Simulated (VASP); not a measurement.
Calculation: PBE GGA, VASP's PBE PAW potentials (set 64) (plane waves; VASP).

VASP ran on this input.

**INCAR**
```
# general
SYSTEM  = InAs
PREC    = Accurate
ENCUT   = 480   # plane-wave cut-off (eV)
LREAL   = .False.
LASPH   = .True.   # aspherical one-centre terms

# electronic loop
EDIFF   = 1E-7   # SCF stop (eV)
NELM    = 100   # most electronic steps
ALGO    = Normal
LMAXMIX = 4

# smearing
ISMEAR  = 1   # Methfessel-Paxton
SIGMA   = 0.1   # width (eV)

# functional
GGA     = PE

# ions
ISIF    = 2   # forces and stress, cell fixed

# output
LWAVE   = .False.
LCHARG  = .False.
```

**KPOINTS**
```
Regular mesh
0
gamma
 10 10 10
0 0 0
```

POSCAR:
```
InAs
1
    0.0000000000     3.2166334099     3.2166334099
    3.0929167403     0.0000000000     3.2166334099
    3.0929167403     3.2166334099     0.0000000000
In As
1 1
Direct
  0.0000000000   0.0000000000   0.0000000000
  0.2500000000   0.2500000000   0.2500000000
```

POTCAR, in this order: In_d As (PBE.64 set). Program: vasp_std.

The resulting files:

File OUTCAR:
```
 ion  position               nearest neighbor table
   1  0.000  0.000  0.000-   2 2.75   2 2.75   2 2.75   2 2.75
   2  0.250  0.250  0.250-   1 2.75   1 2.75   1 2.75   1 2.75
  LATTYP: Found a body centered tetragonal cell.
 ALAT       =     4.5490065935
 C/A-ratio  =     1.3598207331
 Subroutine PRICEL returns:
 Original cell was already a primitive cell.
 Subroutine GETGRP returns: Found  8 space group operations
The static configuration has the point symmetry D_2d.
The dynamic configuration has the point symmetry D_2d.
 Subroutine INISYM returns: Found  8 space group operations
 Subroutine IBZKPT returns following result:
 Found    102 irreducible k-points:

 Following reciprocal coordinates:
            Coordinates               Weight
  0.000000  0.000000  0.000000      1.000000
  0.100000  0.000000  0.000000      8.000000
  0.200000  0.000000  0.000000      8.000000
  0.300000 -0.000000 -0.000000      8.000000
  0.400000 -0.000000 -0.000000      8.000000
  0.500000 -0.000000 -0.000000      4.000000
  0.100000  0.100000  0.000000      4.000000
  0.200000  0.100000  0.000000     16.000000
...
```

### OSZICAR
```
       N       E                     dE             d eps       ncg     rms          rms(c)
DAV:   1     0.109219908537E+03    0.10922E+03   -0.78853E+03  2652   0.134E+03
DAV:   2     0.328468915784E+00   -0.10889E+03   -0.10608E+03  2797   0.307E+02
DAV:   3    -0.767388698131E+01   -0.80024E+01   -0.79236E+01  3487   0.880E+01
DAV:   4    -0.788906012579E+01   -0.21517E+00   -0.21500E+00  2985   0.171E+01
DAV:   5    -0.789874220749E+01   -0.96821E-02   -0.96815E-02  3874   0.309E+00    0.358E+00
DAV:   6    -0.767474151154E+01    0.22400E+00   -0.44356E-01  3903   0.107E+01    0.200E+00
DAV:   7    -0.766127754393E+01    0.13464E-01   -0.10751E-01  3611   0.277E+00    0.657E-01
DAV:   8    -0.766280479274E+01   -0.15272E-02   -0.10107E-02  3127   0.137E+00    0.141E-01
DAV:   9    -0.766352094287E+01   -0.71615E-03   -0.12376E-03  3242   0.438E-01    0.955E-02
DAV:  10    -0.766362616357E+01   -0.10522E-03   -0.13362E-04  3280   0.124E-01    0.562E-02
DAV:  11    -0.766367811114E+01   -0.51948E-04   -0.14744E-04  2897   0.110E-01    0.346E-02
DAV:  12    -0.766367905443E+01   -0.94328E-06   -0.66127E-06  3037   0.225E-02    0.136E-02
DAV:  13    -0.766367932590E+01   -0.27147E-06   -0.14953E-06  3256   0.776E-03    0.815E-03
DAV:  14    -0.766367972671E+01   -0.40082E-06   -0.18455E-07  2833   0.526E-03    0.113E-03
DAV:  15    -0.766367984611E+01   -0.11939E-06   -0.59812E-08  1776   0.168E-03    0.864E-04
DAV:  16    -0.766367986638E+01   -0.20272E-07   -0.10676E-08  1471   0.135E-03
   1 F= -.76636799E+01 E0= -.76637347E+01  d E =0.164549E-03
```

OUTCAR:
```
------------------------ aborting loop because EDIFF is reached ----------------------------------------
  FORCE on cell =-STRESS in cart. coord.  units (eV):
  Direction    XX          YY          ZZ          XY          YZ          ZX
  --------------------------------------------------------------------------------------
  Total       -0.9211770     -1.4066086     -1.4066086      0.0000000      0.0000000      0.0000000
  in kB      -23.0596275    -35.2113349    -35.2113349      0.0000000      0.0000000      0.0000000
  external PRESSURE =     -31.1607658 kB  Pullay stress =       0.0000000 kB
  volume of cell :       64.00
      direct lattice vectors                 reciprocal lattice vectors
     0.000000000  3.216633410  3.216633410    -0.161659702  0.155442022  0.155442022
     3.092916740  0.000000000  3.216633410     0.161659702 -0.155442022  0.155442022
     3.092916740  3.216633410  0.000000000     0.161659702  0.155442022 -0.155442022
  FREE ENERGIE OF THE ION-ELECTRON SYSTEM (eV)
  ---------------------------------------------------
  free  energy   TOTEN  =        -7.6636798664 eV

  energy  without entropy=       -7.6638444150  energy(sigma->0) =       -7.66373472
```
(Selected blocks of OUTCAR.)

The compound is InAs in the zinc blende structure. This cell was strained or had an atom moved on purpose.
